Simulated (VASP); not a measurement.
## VASP 6.6.1 run: LuSb

INCAR

```
POTIM = 0.2
PREC = Accurate
ENCUT = 600
EDIFFG = -5E-3
SIGMA = 0.02
NBANDS = 14
NSW = 40
ISIF = 3
IBRION = 1
NELM = 120
ISMEAR = -1
GGA = RP
EDIFF = 1E-7
LCHARG = .FALSE.
LREAL = .FALSE.
LWAVE = .FALSE.
LASPH = .TRUE.
```

KPOINTS

```
KPOINTS created by Atomic Simulation Environment
0
Gamma
6 6 6
0 0 0
```

POSCAR

```
Lu Sb
 1.0000000000000000
     0.0000000000000000    3.4223054392095884    3.4223054392095884
     3.4223054392095880   -0.0000000000000000    3.4223054392095884
     3.4223054392095880    3.4223054392095884    0.0000000000000000
 Lu  Sb
   1   1
Cartesian
  0.0000000000000000  0.0000000000000000 -0.0000000000000000
  1.7111527196047938  1.7111527196047940  1.7111527196047940
```

The recommended PBE PAW datasets give the neutral cell 14 valence electrons.

Command

```
mpirun -np 1 vasp_std
```

OSZICAR

```
N       E                     dE             d eps       ncg     rms          rms(c)
DAV:   1     0.449104235682E+02    0.44910E+02   -0.64298E+03   672   0.983E+02
DAV:   2    -0.713474655430E+01   -0.52045E+02   -0.47976E+02   764   0.344E+02
DAV:   3    -0.945535195901E+01   -0.23206E+01   -0.23050E+01   696   0.477E+01
DAV:   4    -0.948394792946E+01   -0.28596E-01   -0.28570E-01   640   0.441E+00
DAV:   5    -0.948498248358E+01   -0.10346E-02   -0.10345E-02   664   0.813E-01    0.172E+01
DAV:   6    -0.906362850216E+01    0.42135E+00   -0.65790E-01   768   0.863E+00    0.111E+01
DAV:   7    -0.906524914342E+01   -0.16206E-02   -0.47547E-01   808   0.792E+00    0.193E+00
DAV:   8    -0.905708445874E+01    0.81647E-02   -0.69339E-02   806   0.337E+00    0.327E-01
DAV:   9    -0.905789310254E+01   -0.80864E-03   -0.40419E-03   794   0.711E-01    0.190E-01
DAV:  10    -0.905841630925E+01   -0.52321E-03   -0.54562E-04   660   0.120E-01    0.484E-02
...
DAV:   1    -0.907490334728E+01   -0.86968E-02   -0.17566E-01   448   0.110E+01    0.498E-01
DAV:   2    -0.907039996026E+01    0.45034E-02   -0.11607E-02   814   0.135E+00    0.267E-01
DAV:   3    -0.906798827726E+01    0.24117E-02   -0.46064E-03   744   0.118E+00    0.979E-02
DAV:   4    -0.906799055802E+01   -0.22808E-05   -0.17724E-04   716   0.116E-01    0.649E-02
DAV:   5    -0.906799028126E+01    0.27676E-06   -0.37517E-05   648   0.388E-02    0.891E-03
DAV:   6    -0.906799127501E+01   -0.99375E-06   -0.45184E-06   756   0.314E-02    0.576E-03
DAV:   7    -0.906799153348E+01   -0.25846E-06   -0.17327E-07   584   0.384E-03    0.338E-03
DAV:   8    -0.906799191224E+01   -0.37876E-06   -0.15483E-07   658   0.295E-03    0.628E-04
DAV:   9    -0.906799200996E+01   -0.97722E-07   -0.30353E-08   486   0.180E-03
   3 F= -.90679920E+01 E0= -.90679920E+01  d E =-.178551E-02
```

Standard output (part)

```
POSCAR found type information on POSCAR LuSb
 POSCAR found :  2 types and       2 ions
 LDA part: xc-table for (Slater+PW92), standard interpolation
 POSCAR, INCAR and KPOINTS ok, starting setup
 WAVECAR not read
 entering main loop
 BRION: g(F)=  0.331E-48 g(S)=  0.107E-01
 bond charge predicted
 BRION: g(F)=  0.588E-48 g(S)=  0.200E-02 retain N=  1 mean eig= 1.77
 eig:   1.768
 bond charge predicted
 BRION: g(F)=  0.299E-48 g(S)=  0.110E-05 retain N=  1 mean eig= 1.81
 eig:   1.811
 reached required accuracy - stopping structural energy minimisation
```

From OUTCAR

```
k-points           NKPTS =     16   k-points in BZ     NKDIM =     16   number of bands    NBANDS=     14

   NELECT =      14.0000    total number of electrons

   dimension x,y,z NGX =    40 NGY =   40 NGZ =   40
   dimension x,y,z NGXF=    80 NGYF=   80 NGZF=   80

  energy-cutoff  :      600.00
  volume of cell :       82.69
      direct lattice vectors                 reciprocal lattice vectors
    -0.000000000  3.457838186  3.457838186    -0.144599016  0.144599016  0.144599016
     3.457838186 -0.000000000  3.457838186     0.144599016 -0.144599016  0.144599016
     3.457838186  3.457838186 -0.000000000     0.144599016  0.144599016 -0.144599016

 k-points in reciprocal lattice and weights: KPOINTS created by Atomic Simulation Env
   0.00000000  0.00000000  0.00000000       0.005
   0.16666667  0.00000000  0.00000000       0.037
   0.33333333  0.00000000  0.00000000       0.037
   0.50000000 -0.00000000 -0.00000000       0.019
   0.16666667  0.16666667  0.00000000       0.028
   0.33333333  0.16666667  0.00000000       0.111
   0.50000000  0.16666667  0.00000000       0.111
  -0.33333333  0.16666667  0.00000000       0.111
   ...

 E-fermi :   1.9721

 k-point     1 :       0.0000    0.0000    0.0000
  band No.  band energies     occupation
      1     -25.2498      2.00000
      2     -25.2498      2.00000
      3     -25.2498      2.00000
      4      -6.5186      2.00000
      5       1.1378      2.00000
      6       1.1378      2.00000
      7       1.1378      2.00000
      8       4.2028      0.00000
      9       4.6627      0.00000
     10       4.6627      0.00000
     11       8.0166      0.00000
     12       8.0166      0.00000
     13       8.0166      0.00000
     14       8.5539      0.00000

 k-point     2 :       0.1667    0.0000    0.0000
  band No.  band energies     occupation
      1     -25.2533      2.00000
      2     -25.2503      2.00000
      3     -25.2503      2.00000
      4      -6.3746      2.00000
      5       0.5785      2.00000
      6       1.1938      2.00000
      7       1.1938      2.00000
      8       4.5635      0.00000
      9       4.5635      0.00000
     10       5.0461      0.00000
     11       6.5985      0.00000
     12       7.7328      0.00000
     13       7.7328      0.00000
     14       8.3739      0.00000

 k-point     3 :       0.3333    0.0000    0.0000
  band No.  band energies     occupation
      1     -25.2603      2.00000
      2     -25.2514      2.00000
      3     -25.2514      2.00000
      4      -6.0562      2.00000
      5      -0.1891      2.00000
      6       1.2855      2.00000
      7       1.2855      2.00000
      8       4.6230      0.00000
      9       4.6230      0.00000
     10       4.9146      0.00000
     11       6.1161      0.00000
     12       6.7668      0.00000
     13       6.7668      0.00000
     14       8.8849      0.00000

 k-point     4 :       0.5000   -0.0000   -0.0000
  band No.  band energies     occupation
      1     -25.2639      2.00000
      2     -25.2520      2.00000
      3     -25.2520      2.00000
      4      -5.8777      2.00000
      5      -0.5054      2.00000
      6       1.3185      2.00000
      7       1.3185      2.00000
      8       4.2998      0.00000
      9       4.8869      0.00000
     10       4.8869      0.00000
     11       6.0986      0.00000
     12       6.0986      0.00000
     13       6.2374      0.00000
     14      10.2098      0.00000

 ...

  Total        0.0061572      0.0061572      0.0061572     -0.0000000     -0.0000000      0.0000000
  in kB        0.1193027      0.1193027      0.1193027     -0.0000000     -0.0000000      0.0000000
  external PRESSURE =       0.1193027 kB  Pullay stress =       0.0000000 kB

 POSITION                                       TOTAL-FORCE (eV/Angst)
 -----------------------------------------------------------------------------------
     -0.00000      0.00000      0.00000        -0.000000     -0.000000     -0.000000
      1.72892      1.72892      1.72892         0.000000      0.000000      0.000000
 -----------------------------------------------------------------------------------
    total drift:                               -0.000000     -0.000000     -0.000000

  FREE ENERGIE OF THE ION-ELECTRON SYSTEM (eV)
  ---------------------------------------------------
  free  energy   TOTEN  =        -9.0679920100 eV

  energy  without entropy=       -9.0679920100  energy(sigma->0) =       -9.06799201
```

```json
{"ionic step": "1", "ΔE (meV/atom)": "0.0", "volume (Å³)": "80.17", "largest force (eV/Å)": "0.000", "pressure (GPa)": "1.22", "electronic steps": "16"}
{"ionic step": "2", "ΔE (meV/atom)": "-3.8", "volume (Å³)": "81.59", "largest force (eV/Å)": "0.000", "pressure (GPa)": "0.52", "electronic steps": "10"}
{"ionic step": "3", "ΔE (meV/atom)": "-4.7", "volume (Å³)": "82.69", "largest force (eV/Å)": "0.000", "pressure (GPa)": "0.01", "electronic steps": "9"}
```

It converged. Results: relaxed cell vector lengths 4.890, 4.890, 4.890 Å; relaxed cell volume 82.69 Å³.

On sound settings the PBEsol relaxation ends at 76.81 Å³.

The run took about 72 s on one core of a shared host (Intel Xeon Platinum 8488C) and held 0.25 GiB at most.
